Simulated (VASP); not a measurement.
These are PBE GGA, VASP's PBE PAW potentials (set 64) (plane waves; VASP 6.6.1) values and carry that method's errors.

The input files of a VASP run:

**KPOINTS**
```
Automatic mesh
0
Gamma
5 5 5
0 0 0
```

INCAR:
```
ALGO = Normal
EDIFF = 1E-6
ENCUT = 400
GGA = PE
ISIF = 2
ISMEAR = 0
LASPH = T
LCHARG = F
LREAL = F
LWAVE = F
NELM = 100
PREC = Accurate
SIGMA = 0.01
SYSTEM = SiC
```

### POSCAR
```
SiC
1.0
  0.0000000000   2.1393330000   2.1393330000
  2.1393330000   0.0000000000   2.1393330000
  2.1393330000   2.1393330000   0.0000000000
Si C
1 1
Cart
  1.0696665000   1.0696665000   1.0696665000
  0.0000000000   0.0000000000   0.0000000000
```

POTCAR, in this order: Si C (PBE.64 set). Program: vasp_std.

Output of the run:

### OSZICAR
```
       N       E                     dE             d eps       ncg     rms          rms(c)
DAV:   1     0.306880763918E+00    0.30688E+00   -0.36493E+03   160   0.738E+02
DAV:   2    -0.167732260971E+02   -0.17080E+02   -0.17018E+02   256   0.914E+01
DAV:   3    -0.169796402773E+02   -0.20641E+00   -0.20641E+00   160   0.127E+01
DAV:   4    -0.169803348452E+02   -0.69457E-03   -0.69457E-03   280   0.814E-01
DAV:   5    -0.169803348899E+02   -0.44664E-07   -0.44664E-07   160   0.608E-03    0.940E+00
DAV:   6    -0.150452223748E+02    0.19351E+01   -0.75671E+00   176   0.160E+01    0.422E+00
DAV:   7    -0.149663786111E+02    0.78844E-01   -0.44144E-01   240   0.457E+00    0.191E+00
DAV:   8    -0.149583587859E+02    0.80198E-02   -0.19829E-02   168   0.129E+00    0.151E-01
DAV:   9    -0.149586570810E+02   -0.29830E-03   -0.62863E-04   224   0.226E-01    0.107E-01
DAV:  10    -0.149587608125E+02   -0.10373E-03   -0.17313E-04   224   0.110E-01    0.207E-02
DAV:  11    -0.149587616911E+02   -0.87859E-06   -0.26220E-05   184   0.330E-02    0.459E-03
DAV:  12    -0.149587619761E+02   -0.28502E-06   -0.95669E-07   136   0.790E-03
   1 F= -.14958762E+02 E0= -.14958762E+02  d E =-.770092E-69
```

**OUTCAR**
```
------------------------ aborting loop because EDIFF is reached ----------------------------------------
  FORCE on cell =-STRESS in cart. coord.  units (eV):
  Direction    XX          YY          ZZ          XY          YZ          ZX
  --------------------------------------------------------------------------------------
  Total        1.9470133      1.9470133      1.9470133      0.0000000     -0.0000000      0.0000000
  in kB      159.2994725    159.2994725    159.2994725      0.0000000     -0.0000000      0.0000000
  external PRESSURE =     159.2994725 kB  Pullay stress =       0.0000000 kB
  volume of cell :       19.58
      direct lattice vectors                 reciprocal lattice vectors
     0.000000000  2.139333000  2.139333000    -0.233717705  0.233717705  0.233717705
     2.139333000  0.000000000  2.139333000     0.233717705 -0.233717705  0.233717705
     2.139333000  2.139333000  0.000000000     0.233717705  0.233717705 -0.233717705
  FREE ENERGIE OF THE ION-ELECTRON SYSTEM (eV)
  ---------------------------------------------------
  free  energy   TOTEN  =       -14.9587619761 eV

  energy  without entropy=      -14.9587619761  energy(sigma->0) =      -14.95876198
```
(Selected blocks of OUTCAR.)

At this cut-off the stress carries a Pulay error, which pulls relaxed volumes low.

The structure comes from a computed database's SiC entry; how it stands against other phases isn't given here. The cell (zinc blende) was scaled from that entry on purpose and not relaxed: it is compressed, hence the large positive pressure. The k-mesh is coarse (spacing up to 0.51 per Å, 2π included), so the numbers may not be converged in it. The run is one of a series of settings (KPOINTS 5×5×5 Γ-centred mesh against the base run), some of them coarse on purpose.
